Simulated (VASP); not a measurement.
Calculation: PBE GGA, VASP's PBE PAW potentials (set 64) (plane waves; VASP).

VASP ran on this input.

### INCAR
```
ALGO=Normal
EDIFF=1E-6
ENCUT=520
GGA=PE
ISMEAR=0
LASPH=.TRUE.
LCHARG=.TRUE.
LMAXMIX=4
LREAL=.FALSE.
LWAVE=.FALSE.
NELM=100
PREC=Accurate
SIGMA=0.05
SYSTEM=YN
```

KPOINTS:
```
Automatic mesh
0
Gamma
8 8 8
0 0 0
```

### POSCAR
```
YN
1
   -0.0000000000     2.4524426897     2.4524426897
    2.4524426897     0.0000000000     2.4524426897
    2.4524426897     2.4524426897    -0.0000000000
Y N
1 1
Direct
  0.0000000000   0.0000000000   0.0000000000
  0.5000000000   0.5000000000   0.5000000000
```

POTCAR, in this order: Y_sv N (PBE.64 set). Program: vasp_std.

The resulting files:

**OUTCAR**
```
 ion  position               nearest neighbor table
   1  0.000  0.000  0.000-   2 2.45   2 2.45   2 2.45   2 2.45   2 2.45   2 2.45
   2  0.500  0.500  0.500-   1 2.45   1 2.45   1 2.45   1 2.45   1 2.45   1 2.45
  LATTYP: Found a face centered cubic cell.
 ALAT       =     4.9048853794
 Subroutine PRICEL returns:
 Original cell was already a primitive cell.
 Subroutine GETGRP returns: Found 48 space group operations
The static configuration has the point symmetry O_h .
The dynamic configuration has the point symmetry O_h .
 Subroutine INISYM returns: Found 48 space group operations
 Subroutine IBZKPT returns following result:
 Found     29 irreducible k-points:

 Following reciprocal coordinates:
            Coordinates               Weight
  0.000000  0.000000  0.000000      1.000000
  0.125000  0.000000  0.000000      8.000000
  0.250000  0.000000  0.000000      8.000000
  0.375000  0.000000  0.000000      8.000000
  0.500000  0.000000  0.000000      4.000000
  0.125000  0.125000  0.000000      6.000000
  0.250000  0.125000  0.000000     24.000000
  0.375000  0.125000  0.000000     24.000000
  0.500000  0.125000  0.000000     24.000000
 -0.375000  0.125000  0.000000     24.000000
 -0.250000  0.125000  0.000000     24.000000
 -0.125000  0.125000  0.000000     12.000000
  0.250000  0.250000  0.000000      6.000000
  0.375000  0.250000  0.000000     24.000000
  0.500000  0.250000  0.000000     24.000000
 -0.375000  0.250000  0.000000     24.000000
 -0.250000  0.250000  0.000000     12.000000
  0.375000  0.375000  0.000000      6.000000
  0.500000  0.375000  0.000000     24.000000
 -0.375000  0.375000  0.000000     12.000000
  0.500000  0.500000  0.000000      3.000000
  0.375000  0.250000  0.125000     24.000000
  0.500000  0.250000  0.125000     48.000000
 -0.375000  0.250000  0.125000     24.000000
...
```

File OSZICAR:
```
       N       E                     dE             d eps       ncg     rms          rms(c)
DAV:   1     0.559185358751E+02    0.55919E+02   -0.87850E+03   696   0.134E+03
DAV:   2    -0.186477730143E+02   -0.74566E+02   -0.68488E+02   904   0.253E+02
DAV:   3    -0.218289771885E+02   -0.31812E+01   -0.31591E+01   904   0.466E+01
DAV:   4    -0.219277019000E+02   -0.98725E-01   -0.98671E-01   908   0.763E+00
DAV:   5    -0.219306004520E+02   -0.28986E-02   -0.28985E-02   888   0.105E+00    0.307E+01
DAV:   6    -0.184134451179E+02    0.35172E+01   -0.18139E+01   828   0.307E+01    0.318E+01
DAV:   7    -0.182490971340E+02    0.16435E+00   -0.13723E+00   876   0.884E+00    0.238E+01
DAV:   8    -0.182401835931E+02    0.89135E-02   -0.29188E-01   860   0.510E+00    0.889E+00
DAV:   9    -0.182268488271E+02    0.13335E-01   -0.49082E-02   840   0.188E+00    0.714E-01
DAV:  10    -0.182270040523E+02   -0.15523E-03   -0.78441E-04   868   0.287E-01    0.624E-01
DAV:  11    -0.182272178196E+02   -0.21377E-03   -0.88477E-04   804   0.326E-01    0.989E-02
DAV:  12    -0.182272070826E+02    0.10737E-04   -0.81896E-05   844   0.831E-02    0.127E-01
DAV:  13    -0.182272064912E+02    0.59137E-06   -0.29664E-06   776   0.176E-02
   1 F= -.18227206E+02 E0= -.18227204E+02  d E =-.547024E-05
```

File OUTCAR:
```
------------------------ aborting loop because EDIFF is reached ----------------------------------------
  FORCE on cell =-STRESS in cart. coord.  units (eV):
  Direction    XX          YY          ZZ          XY          YZ          ZX
  --------------------------------------------------------------------------------------
  Total       -0.0057961     -0.0057961     -0.0057961      0.0000000     -0.0000000      0.0000000
  in kB       -0.3147873     -0.3147873     -0.3147873      0.0000000     -0.0000000      0.0000000
  external PRESSURE =      -0.3147873 kB  Pullay stress =       0.0000000 kB
  volume of cell :       29.50
      direct lattice vectors                 reciprocal lattice vectors
     0.000000000  2.452442690  2.452442690    -0.203878363  0.203878363  0.203878363
     2.452442690  0.000000000  2.452442690     0.203878363 -0.203878363  0.203878363
     2.452442690  2.452442690  0.000000000     0.203878363  0.203878363 -0.203878363
 POSITION                                       TOTAL-FORCE (eV/Angst)
 -----------------------------------------------------------------------------------
      0.00000      0.00000      0.00000         0.000000     -0.000000      0.000000
      2.45244      2.45244      2.45244        -0.000000      0.000000     -0.000000
 -----------------------------------------------------------------------------------
    total drift:                                0.000000      0.000000      0.000000
  FREE ENERGIE OF THE ION-ELECTRON SYSTEM (eV)
  ---------------------------------------------------
  free  energy   TOTEN  =       -18.2272064912 eV

  energy  without entropy=      -18.2272010210  energy(sigma->0) =      -18.22720376
```
(Selected blocks of OUTCAR.)

OUTCAR:
```
 val. band max:        4.0975515171   @ k =   0.0000   0.0000   0.0000

 cond. band min:       4.3000734193   @ k =   0.5000   0.5000   0.0000


 Fermi energy:         4.1988122936

 k-point     1 :       0.0000    0.0000    0.0000
  band No.  band energies     occupation
      1     -36.7795      2.00000
      2     -16.4306      2.00000
      3     -16.4306      2.00000
      4     -16.4306      2.00000
      5      -8.7917      2.00000
      6       4.0976      1.99582
      7       4.0976      1.99582
      8       4.0976      1.99582
      9       7.2203      0.00000
     10       7.2203      0.00000
     11       7.2203      0.00000
     12       8.1597      0.00000

 k-point     2 :       0.1250    0.0000    0.0000
  band No.  band energies     occupation
      1     -36.7630      2.00000
      2     -16.6110      2.00000
      3     -16.4428      2.00000
      4     -16.4428      2.00000
      5      -8.5329      2.00000
      6       3.1928      2.00000
      7       3.6050      2.00000
      8       3.6050      2.00000
      9       7.3282      0.00000
     10       7.5907      0.00000
     11       7.5907      0.00000
     12       9.0192      0.00000

 k-point     3 :       0.2500    0.0000    0.0000
  band No.  band energies     occupation
      1     -36.7228      2.00000
      2     -17.0111      2.00000
      3     -16.4718      2.00000
      4     -16.4718      2.00000
      5      -7.9264      2.00000
      6       1.6789      2.00000
      7       2.7454      2.00000
      8       2.7454      2.00000
      9       7.7371      0.00000
     10       8.5420      0.00000
     11       8.5420      0.00000
     12      10.5527      0.00000

 k-point     4 :       0.3750    0.0000    0.0000
  band No.  band energies     occupation
      1     -36.6822      2.00000
      2     -17.3728      2.00000
      3     -16.5004      2.00000
      4     -16.5004      2.00000
      5      -7.3230      2.00000
      6       0.4951      2.00000
...
```

The compound is YN in the rock salt structure. It was relaxed first.
